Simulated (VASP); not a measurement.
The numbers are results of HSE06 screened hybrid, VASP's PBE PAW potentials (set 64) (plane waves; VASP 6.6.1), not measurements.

A VASP calculation is set up with these files.

### POSCAR
```
H2O
1
   12.0000000000     0.0000000000     0.0000000000
    0.0000000000    12.5000000000     0.0000000000
    0.0000000000     0.0000000000    13.0000000000
O H
1 2
Direct
  0.5000000000   0.5000000000   0.5229478671
  0.5000000000   0.5614048071   0.4770585665
  0.5000000000   0.4385951929   0.4770585665
```

File KPOINTS:
```
Automatic mesh
0
Gamma
1 1 1
0 0 0
```

**INCAR**
```
SYSTEM = H2O
PREC = Normal
ENCUT = 450
EDIFF = 1E-5
NELM = 50
ALGO = Normal
LREAL = Auto
LASPH = .TRUE.
ISMEAR = 0
SIGMA = 0.05
GGA = PE
LWAVE = .FALSE.
LCHARG = .FALSE.
NELMIN = 4
SYMPREC = 1E-4
HFSCREEN = 0.2
AEXX = 0.25
LHFCALC = .TRUE.
PRECFOCK = Fast
ISYM = 3
ISIF = 0
LVHAR = .TRUE.
```

POTCAR, in this order: O H (PBE.64 set). Program: vasp_gam. Read from the step before: WAVECAR.

What VASP printed:

### OUTCAR
```
 ion  position               nearest neighbor table
   1  0.500  0.500  0.523-   2 0.97   3 0.97
   2  0.500  0.561  0.477-   1 0.97
   3  0.500  0.439  0.477-   1 0.97
  LATTYP: Found a simple orthorhombic cell.
 ALAT       =    12.0000000000
 B/A-ratio  =     1.0416666667
 C/A-ratio  =     1.0833333333
 Subroutine PRICEL returns:
 Original cell was already a primitive cell.
 Subroutine GETGRP returns: Found  4 space group operations
The static configuration has the point symmetry C_2v.
The dynamic configuration has the point symmetry C_2v.
 Subroutine INISYM returns: Found  4 space group operations
 Subroutine IBZKPT returns following result:
 Found      1 irreducible k-points:

 Following reciprocal coordinates:
            Coordinates               Weight
  0.000000  0.000000  0.000000      1.000000
 Subroutine IBZKPT_HF returns following result:
   k-points           NKPTS =      1   k-points in BZ     NKDIM =      1   number of bands    NBANDS=      8
   number of dos      NEDOS =    301   number of ions     NIONS =      3
   total plane-waves  NPLWV = 313600
   dimension x,y,z NGX =    64 NGY =   70 NGZ =   70
...
```

**OSZICAR**
```
       N       E                     dE             d eps       ncg     rms          rms(c)
DAV:   1    -0.174837945089E+02   -0.17484E+02   -0.22948E-01    24   0.563E+00    0.280E-01
DAV:   2    -0.174834542639E+02    0.34024E-03   -0.42427E-03    32   0.635E-01    0.190E-01
DAV:   3    -0.174826629467E+02    0.79132E-03   -0.13158E-03    32   0.223E-01    0.129E-01
DAV:   4    -0.174823964390E+02    0.26651E-03   -0.12199E-04    24   0.101E-01    0.783E-02
DAV:   5    -0.174822851121E+02    0.11133E-03   -0.38634E-05    32   0.800E-02    0.427E-02
DAV:   6    -0.174822469009E+02    0.38211E-04   -0.13044E-05    24   0.442E-02    0.241E-02
DAV:   7    -0.174822388309E+02    0.80700E-05   -0.59442E-06    32   0.230E-02
   1 F= -.17482239E+02 E0= -.17482239E+02  d E =-.235091E-18
```

**OUTCAR**
```
------------------------ aborting loop because EDIFF is reached ----------------------------------------
  volume of cell :     1950.00
      direct lattice vectors                 reciprocal lattice vectors
    12.000000000  0.000000000  0.000000000     0.083333333  0.000000000  0.000000000
     0.000000000 12.500000000  0.000000000     0.000000000  0.080000000  0.000000000
     0.000000000  0.000000000 13.000000000     0.000000000  0.000000000  0.076923077
 POSITION                                       TOTAL-FORCE (eV/Angst)
 -----------------------------------------------------------------------------------
      6.00000      6.25000      6.79832         0.000000      0.000000     -0.717714
      6.00000      7.01756      6.20176         0.000000     -0.396974      0.358857
      6.00000      5.48244      6.20176         0.000000      0.396974      0.358857
 -----------------------------------------------------------------------------------
    total drift:                               -0.000000      0.000000      0.009232
  FREE ENERGIE OF THE ION-ELECTRON SYSTEM (eV)
  ---------------------------------------------------
  free  energy   TOTEN  =       -17.4822388309 eV

  energy  without entropy=      -17.4822388309  energy(sigma->0) =      -17.48223883

  exchange ACFDT corr.  =         0.00000000  see jH, gK, PRB 81, 115126
```
(Selected blocks of OUTCAR.)

The cell is a molecule in a box. The molecule's geometry comes from a PBE relaxation and isn't relaxed again with HSE06, so forces remain.
